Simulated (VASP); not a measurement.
# PtCl2 (Fm-3m) in VASP: notebook

One crystal, PtCl2, is run at these levels: PBE; tasks: density of states, electric field gradients.

Program: VASP 6.6.1. These are calculated values, not measurements. Logs are shortened: lines on timing, memory, paths and dates and some standing lists are left out, and cuts for length are marked.

## (1) The structure

Symmetry: Fm-3m, No. 225, cubic system. The conventional cell has a = 6.274 Å, b = 6.274 Å, c = 6.274 Å, α = 90.00°, β = 90.00°, γ = 90.00°. Pt (site symmetry m-3m) is surrounded by 8 Cl at 2.72 Å. Around Cl (site symmetry -43m) lie 4 Pt at 2.72 Å.

The cell comes from a database or a generator and needn't be the stable form of this composition.

## (2) Density of states, PBE

POSCAR reads:

```
PtCl2
1.0
    0.0000000000      3.1371130726      3.1371130726
    3.1371130726      0.0000000000      3.1371130726
    3.1371130726      3.1371130726      0.0000000000
Pt Cl
1 2
Direct
    0.0000000000      0.0000000000      0.0000000000
    0.2500000000      0.2500000000      0.2500000000
    0.7500000000      0.7500000000      0.7500000000
```

INCAR.step1 reads:

```
ALGO = Normal
EDIFF = 1E-6
ENCUT = 520
GGA = PE
ISIF = 2
ISMEAR = -1
LASPH = T
LCHARG = T
LMAXMIX = 4
LREAL = F
LWAVE = F
NBANDS = 19
NELM = 100
PREC = Accurate
SIGMA = 0.05
```

KPOINTS.step1 reads:

```
k-points
0
Gamma
  13 13 13
```

INCAR.step2 reads:

```
ALGO = Normal
EDIFF = 1E-6
ENCUT = 520
GGA = PE
ICHARG = 11
ISIF = 2
ISMEAR = -5
LASPH = T
LCHARG = F
LMAXMIX = 4
LORBIT = 11
LREAL = F
LWAVE = F
NBANDS = 19
NEDOS = 2001
NELM = 100
PREC = Accurate
SIGMA = 0.05
```

KPOINTS.step2 reads:

```
k-points
0
Gamma
  20 20 20
```

Potentials or basis: VASP PAW PBE potentials, release 64 (Pt, Cl).

Launch:

```sh
> cat potpaw_PBE.64/Pt/POTCAR potpaw_PBE.64/Cl/POTCAR > POTCAR
> cp INCAR.step1 INCAR
> cp KPOINTS.step1 KPOINTS
> mpirun -np 1 vasp_std > vasp.out
> cp INCAR.step2 INCAR
> cp KPOINTS.step2 KPOINTS
> mpirun -np 1 vasp_std > vasp.out
```

OUTCAR:

```text
EDIFF = 1E-6
   ENCUT = 520
   GGA = PE
   ICHARG = 11
   ISIF = 2
   ISMEAR = -5
   LASPH = T
   LORBIT = 11
   LREAL = F
   NELM = 100
   PREC = Accurate

 ion  position               nearest neighbor table
   1  0.000  0.000  0.000-   3 2.72   3 2.72   3 2.72   2 2.72   3 2.72   2 2.72   2 2.72   2 2.72

   2  0.250  0.250  0.250-   1 2.72   1 2.72   1 2.72   1 2.72
   3  0.750  0.750  0.750-   1 2.72   1 2.72   1 2.72   1 2.72

  LATTYP: Found a face centered cubic cell.
 ALAT       =     6.2742261452

  Lattice vectors:

 A1 = (   0.0000000000,   3.1371130726,   3.1371130726)
 A2 = (   3.1371130726,   0.0000000000,   3.1371130726)
 A3 = (   3.1371130726,   3.1371130726,   0.0000000000)

Analysis of symmetry for initial positions (statically):
=====================================================================
 Subroutine PRICEL returns:
 Original cell was already a primitive cell.

 Routine SETGRP: Setting up the symmetry group for a
 face centered cubic supercell.

 Subroutine GETGRP returns: Found 48 space group operations
 (whereof 48 operations were pure point group operations)
 out of a pool of 48 trial point group operations.

The static configuration has the point symmetry O_h .

Analysis of symmetry for dynamics (positions and initial velocities):
=====================================================================
 Subroutine PRICEL returns:
 Original cell was already a primitive cell.

 Routine SETGRP: Setting up the symmetry group for a
 face centered cubic supercell.

 Subroutine GETGRP returns: Found 48 space group operations
 (whereof 48 operations were pure point group operations)
 out of a pool of 48 trial point group operations.

The dynamic configuration has the point symmetry O_h .

 Subroutine INISYM returns: Found 48 space group operations
 (whereof 48 operations are pure point group operations),
 and found     1 'primitive' translations

----------------------------------------------------------------------------------------

                                     Primitive cell

  volume of cell :      61.7477

  direct lattice vectors                    reciprocal lattice vectors
     0.000000000  3.137113073  3.137113073    -0.159382205  0.159382205  0.159382205
     3.137113073  0.000000000  3.137113073     0.159382205 -0.159382205  0.159382205
     3.137113073  3.137113073  0.000000000     0.159382205  0.159382205 -0.159382205

  length of vectors
     4.436547854  4.436547854  4.436547854     0.276058078  0.276058078  0.276058078

  position of ions in fractional coordinates (direct lattice)
     0.000000000  0.000000000  0.000000000
     0.250000000  0.250000000  0.250000000
     0.750000000  0.750000000  0.750000000

  ion indices of the primitive-cell ions
   primitive index   ion index
                 1           1
                 2           2
                 3           3

----------------------------------------------------------------------------------------

 KPOINTS: k-points

Automatic generation of k-mesh.
 Grid dimensions read from file:
 generate k-points for:   20   20   20

 Generating k-lattice:

  Cartesian coordinates                     Fractional coordinates (reciprocal lattice)
    -0.007969110  0.007969110  0.007969110     0.050000000  0.000000000  0.000000000
     0.007969110 -0.007969110  0.007969110     0.000000000  0.050000000  0.000000000
     0.007969110  0.007969110 -0.007969110     0.000000000  0.000000000  0.050000000

  Length of vectors
     0.013802904  0.013802904  0.013802904

  Shift w.r.t. Gamma in fractional coordinates (k-lattice)
     0.000000000  0.000000000  0.000000000

 TETIRR: Found   1093 inequivalent tetrahedra from    48000

 Subroutine IBZKPT returns following result:
 ===========================================

 Found    256 irreducible k-points:

 Following reciprocal coordinates:
            Coordinates               Weight
  0.000000  0.000000  0.000000      1.000000
  0.050000  0.000000  0.000000      8.000000
  0.100000  0.000000  0.000000      8.000000
  0.150000  0.000000  0.000000      8.000000
  0.200000  0.000000  0.000000      8.000000
  0.250000  0.000000  0.000000      8.000000
[... 16 lines left out ...]
 -0.400000  0.050000  0.000000     24.000000
 -0.350000  0.050000  0.000000     24.000000
 [... further k-points ...]
   k-points           NKPTS =    256   k-points in BZ     NKDIM =    256   number of bands    NBANDS=     19
   number of dos      NEDOS =   2001   number of ions     NIONS =      3
   total plane-waves  NPLWV =  46656
   dimension x,y,z NGX =    36 NGY =   36 NGZ =   36
   dimension x,y,z NGXF=    72 NGYF=   72 NGZF=   72
   ions per type =               1   2
   NGX,Y,Z   is equivalent  to a cutoff of  13.49, 13.49, 13.49 a.u.
   NGXF,Y,Z  is equivalent  to a cutoff of  26.98, 26.98, 26.98 a.u.
 SYSTEM =  unknown system
   PREC   = accura    normal or accurate (medium, high low for compatibility)
   ISTART =      0    job   : 0-new  1-cont  2-samecut
   ICHARG =     11    charge: 1-file 2-atom 10-const
   ISPIN  =      1    spin polarized calculation?
   LNONCOLLINEAR =      F non collinear calculations
   LSORBIT =      F    spin-orbit coupling
   LASPH  =      T    aspherical Exc in radial PAW
   ENCUT  =  520.0 eV  38.22 Ry    6.18 a.u.   8.25  8.25  8.25*2*pi/ulx,y,z
   NELM   =    100;   NELMIN=  2; NELMDL=  0     # of ELM steps
   EDIFF  = 0.1E-05   stopping-criterion for ELM
   LREAL  =      F    real-space projection
[... 7 lines left out ...]
   TEBEG  =    0.0;   TEEND  =   0.0 temperature during run
   PSTRESS=    0.0 pullay stress
   NELECT =      24.0000    total number of electrons
   NUPDOWN=      -1.0000    fix difference up-down
   EMIN   =  10.00;   EMAX   =-10.00  energy-range for DOS
   EFERMI =   0.00;   METHOD = LEGACY
   ISMEAR =    -5;   SIGMA  =   0.05  broadening in eV -4-tet -1-fermi 0-gaus
   EFERMI_NEDOS =   21; number of points for ismear=-14 and -15
   IALGO  =     38    algorithm
   IMIX   =      4    mixing-type and parameters
     AMIX     =   0.40;   BMIX     =  1.00
     AMIX_MAG =   1.60;   BMIX_MAG =  1.00
  volume/ion in A,a.u.               =      20.58       138.90
  Fermi-wavevector in a.u.,A,eV,Ry     =   1.194735  2.257723 19.420857  1.427393
  Thomas-Fermi vector in A             =   2.330718
   LORBIT       =     11    0 simple, 1 ext, 2 COOP (PROOUT), +10 PAW based schemes
   GGA     = PE    functional components
   LHFCALC =     F    Hartree Fock is set to
   AEXX    =    0.0000 exact exchange contribution
   IVDW    =     0    specifies the selected vdW correction
   LEPSILON=     F    determine dielectric tensor
   LRPA    =     F    only Hartree local field effects (RPA)
 non-spin polarized calculation
 Fermi weights with tetrahedron method with Bloechl corrections
  energy-cutoff  :      520.00
  volume of cell :       61.75
 maximum number of plane-waves:      1687
 NGX is ok and might be reduce to    36

 number of electron      24.0000003 magnetization

 Free energy of the ion-electron system (eV)
  ---------------------------------------------------
  ext. energy  EPLUGINS =         0.00000000
  ---------------------------------------------------
  free energy    TOTEN  =        -8.48521755 eV

  energy without entropy =       -8.48521755  energy(sigma->0) =       -8.48521755

 E-fermi :   4.7632     XC(G=0): -10.0583

 val. band max:        4.7730812027   @ k =   0.1500   0.1500   0.0000
 cond. band min:       4.7545153383   @ k =  -0.1000   0.1000   0.0000
 fundamental gap:     -0.0185658644
 Fermi energy:         4.7631829092

 k-point     1 :       0.0000    0.0000    0.0000
  band No.  band energies     occupation
      1     -11.8417      2.00000
      2      -9.8396      2.00000
      3      -1.0279      2.00000
      4      -1.0279      2.00000
      5      -1.0279      2.00000
      6       2.3222      2.00000
[... 11 lines left out ...]
     18      14.2523      0.00000
     19      14.2525      0.00000

 k-point     2 :       0.0500    0.0000    0.0000
  band No.  band energies     occupation
      1     -11.8286      2.00000
      2      -9.8541      2.00000
      3      -1.0153      2.00000
      4      -1.0153      2.00000
      5      -0.9934      2.00000
      6       2.2025      2.00000
[... 11 lines left out ...]
     18      14.2777      0.00000
     19      14.2791      0.00000

 k-point     3 :       0.1000    0.0000    0.0000
  band No.  band energies     occupation
      1     -11.7898      2.00000
      2      -9.8968      2.00000
      3      -0.9779      2.00000
      4      -0.9779      2.00000
      5      -0.8922      2.00000
      6       1.9491      2.00000
[... 11 lines left out ...]
     18      14.3539      0.00000
     19      14.3540      0.00000

 k-point     4 :       0.1500    0.0000    0.0000
  band No.  band energies     occupation
      1     -11.7267      2.00000
      2      -9.9648      2.00000
      3      -0.9175      2.00000
      4      -0.9175      2.00000
      5      -0.7319      2.00000
      6       1.5856      2.00000
[... 407 lines left out ...]
     18      15.6595      0.00000
     19      16.1432      0.00000

 k-point    23 :      -0.4000    0.0500    0.0000
  band No.  band energies     occupation
      1     -11.0931      2.00000
      2     -10.5932      2.00000
      3      -0.5125      2.00000
      4      -0.3607      2.00000
      5      -0.2409      2.00000
      6       0.6719      2.00000
[... 11 lines left out ...]
     18      15.5329      0.00000
     19      16.0551      0.00000

 k-point    24 :      -0.3500    0.0500    0.0000
  band No.  band energies     occupation
      1     -11.2318      2.00000
      2     -10.4586      2.00000
      3      -0.5945      2.00000
      4      -0.4354      2.00000
      5      -0.0794      2.00000
      6       0.4811      2.00000
[... 11 lines left out ...]
     18      15.3192      0.00000
     19      15.7877      0.00000

 [... further k-points ...]

------------------------ aborting loop because EDIFF is reached ----------------------------------------

  FORCE on cell =-STRESS in cart. coord.  units (eV):
  Direction    XX          YY          ZZ          XY          YZ          ZX
  --------------------------------------------------------------------------------------
  -------------------------------------------------------------------------------------
  Total       -0.1797080     -0.1797080     -0.1797080     -0.0000000     -0.0000000      0.0000000
  in kB       -4.6629152     -4.6629152     -4.6629152     -0.0000000     -0.0000000      0.0000000
  external PRESSURE =      -4.6629152 kB  Pullay stress =       0.0000000 kB

 VOLUME and BASIS-vectors are now :
 -----------------------------------------------------------------------------
  energy-cutoff  :      520.00
  volume of cell :       61.75
      direct lattice vectors                 reciprocal lattice vectors
     0.000000000  3.137113073  3.137113073    -0.159382205  0.159382205  0.159382205
     3.137113073  0.000000000  3.137113073     0.159382205 -0.159382205  0.159382205
     3.137113073  3.137113073  0.000000000     0.159382205  0.159382205 -0.159382205

 POSITION                                       TOTAL-FORCE (eV/Angst)
 -----------------------------------------------------------------------------------
      0.00000      0.00000      0.00000        -0.000000      0.000000     -0.000000
      1.56856      1.56856      1.56856        -0.000000     -0.000000     -0.000000
      4.70567      4.70567      4.70567         0.000000      0.000000      0.000000
 -----------------------------------------------------------------------------------
    total drift:                                0.000000      0.000000      0.000000

  FREE ENERGIE OF THE ION-ELECTRON SYSTEM (eV)
  ---------------------------------------------------
  free  energy   TOTEN  =        -8.4852175505 eV

  energy  without entropy=       -8.4852175505  energy(sigma->0) =       -8.48521755

 total charge

# of ion       s       p       d       tot
------------------------------------------
    1        0.384   0.287   8.051   8.723
    2        1.630   3.381   0.000   5.011
    3        1.630   3.381   0.000   5.011
--------------------------------------------------
tot          3.644   7.050   8.051  18.746
```

It took 92 s on 1 thread of Intel Xeon 6975P-C (Granite Rapids), shared host; peak memory 0.4 GiB.

Results:

```yaml
Valence_electrons_inside_the_program's_atomic_spheres: Pt 8.72; Cl 5.01
```

Levels at points of the mesh, in eV from the Fermi level:
```csv
k point,band 8,band 9,band 10,band 11,band 12,band 13,band 14,band 15,band 16,band 17
"(0.00, 0.00, 0.00)",-2.44,-2.23,-2.23,0.29,0.29,0.29,1.19,5.37,5.37,5.37
"(0.50, 0.00, 0.00)",-3.81,-2.11,-2.11,-1.61,0.18,0.18,3.66,6.91,8.29,8.29
"(0.50, 0.50, 0.00)",-2.13,-1.94,-1.62,-1.61,-0.01,-0.01,2.98,6.48,8.62,8.86
```

States per cell in windows of 0.5 eV (zero at the Fermi level; states under -8 eV left out):
```
from (eV)  total  Pt1_d  Cl2_p  Cl3_p  Pt1_s  Pt1_p  Cl2_s
     -8.0   0.00   0.00   0.00   0.00   0.00   0.00   0.00
     -7.5   0.00   0.00   0.00   0.00   0.00   0.00   0.00
     -7.0   0.25   0.01   0.05   0.05   0.04   0.00   0.00
     -6.5   0.60   0.02   0.13   0.13   0.09   0.00   0.00
     -6.0   1.83   0.27   0.40   0.40   0.07   0.03   0.00
     -5.5   2.31   0.40   0.51   0.51   0.06   0.04   0.01
     -5.0   0.99   0.19   0.22   0.22   0.02   0.02   0.00
     -4.5   1.07   0.21   0.25   0.25   0.02   0.02   0.01
     -4.0   2.11   0.53   0.48   0.48   0.01   0.04   0.01
     -3.5   1.67   0.42   0.40   0.40   0.01   0.04   0.01
     -3.0   0.73   0.15   0.19   0.19   0.00   0.01   0.00
     -2.5   1.64   1.23   0.09   0.09   0.01   0.00   0.00
     -2.0   3.28   2.58   0.14   0.14   0.03   0.02   0.00
     -1.5   1.03   0.72   0.08   0.08   0.00   0.01   0.01
     -1.0   0.91   0.55   0.11   0.11   0.00   0.01   0.01
     -0.5   1.89   1.05   0.30   0.30   0.00   0.01   0.01
      0.0   1.99   1.13   0.32   0.32   0.00   0.00   0.00
      0.5   0.00   0.00   0.00   0.00   0.00   0.00   0.00
      1.0   0.01   0.00   0.00   0.00   0.00   0.00   0.00
      1.5   0.04   0.00   0.00   0.00   0.02   0.00   0.00
      2.0   0.10   0.00   0.01   0.01   0.04   0.00   0.00
      2.5   0.38   0.02   0.04   0.04   0.17   0.00   0.01
      3.0   1.39   0.04   0.16   0.16   0.61   0.00   0.01
      3.5   0.08   0.00   0.01   0.01   0.04   0.00   0.00
      4.0   0.00   0.00   0.00   0.00   0.00   0.00   0.00
      4.5   0.00   0.00   0.00   0.00   0.00   0.00   0.00
      5.0   0.20   0.00   0.00   0.00   0.00   0.04   0.00
      5.5   0.35   0.01   0.01   0.01   0.00   0.07   0.01
      6.0   0.50   0.01   0.02   0.02   0.00   0.10   0.01
      6.5   0.70   0.02   0.04   0.04   0.00   0.12   0.01
      7.0   0.93   0.03   0.04   0.04   0.00   0.13   0.01
      7.5   0.50   0.01   0.02   0.02   0.00   0.12   0.00
```

Caveat: tetrahedron occupations give inexact forces and stress in metals. The run has no spin-orbit coupling, so splittings on Pt are missing.

[end of part 1 of 2]
